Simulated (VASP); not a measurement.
The system is TlB.

```
Tl B
1.0
     0.00000    2.91228    2.91228
     2.91228    0.00000    2.91228
     2.91228    2.91228    0.00000
Tl B
1 1
Direct
  0.75000 0.75000 0.75000
  0.00000 0.00000 0.00000
```

The cell was built by a generator and needn't be a form met in nature.

| Property | Result |
| --- | --- |
| Program | VASP 6.6.1 |
| Task | relaxation of cell and atoms |
| Functional | r2SCAN |
| Potentials or basis | VASP PAW PBE potentials, release 64 (Tl_d, B) |
| Cutoff | 600 eV |
| k mesh | 8 × 8 × 8 |
| Occupations | gaussian, width 0.05 eV |
| Spin | no spin polarisation |

At the start: pressure -7.8 GPa; volume 24.70 Å³/atom.

Problem. How do energy, volume and symmetry change on relaxing?

Solution. Over 5 steps the energy falls by 134.1 meV/atom and the volume is 20.17 Å³/atom (-18.3 %); space group F-43m (No. 216, to 0.05 Å).

The path:
| step | energy change (eV) | largest force (eV/Å) | pressure (GPa) | volume (Å³) |
| --- | --- | --- | --- | --- |
| 1 | 0.0000 | 0.0000 | -7.75 | 49.40 |
| 2 | -0.2637 | 0.0000 | -1.43 | 41.34 |
| 3 | -0.2682 | 0.0000 | -0.11 | 40.42 |
| 4 | -0.2682 | 0.0000 | 0.13 | 40.25 |
| 5 | -0.2683 | 0.0000 | -0.01 | 40.34 |

Final structure:
```
Tl B
1.0
     0.00000    2.72218    2.72218
     2.72218    0.00000    2.72218
     2.72218    2.72218    0.00000
Tl B
1 1
Direct
  0.75000 0.75000 0.75000
  0.00000 0.00000 0.00000
```

Caveat: the volume moved by over 15 % at a fixed basis, so the end points are rough; the PAW data sets were made with another functional, which shifts forces and pressure a little.

Timing: the r2SCAN cell relaxation behind this (2 atoms in its input) took 4.9 min of wall time on one MPI rank of Intel Xeon Platinum 8375C (Ice Lake). Command: `mpirun -np 1 vasp_std > vasp.out`. The host was shared with other jobs, which can slow a run.
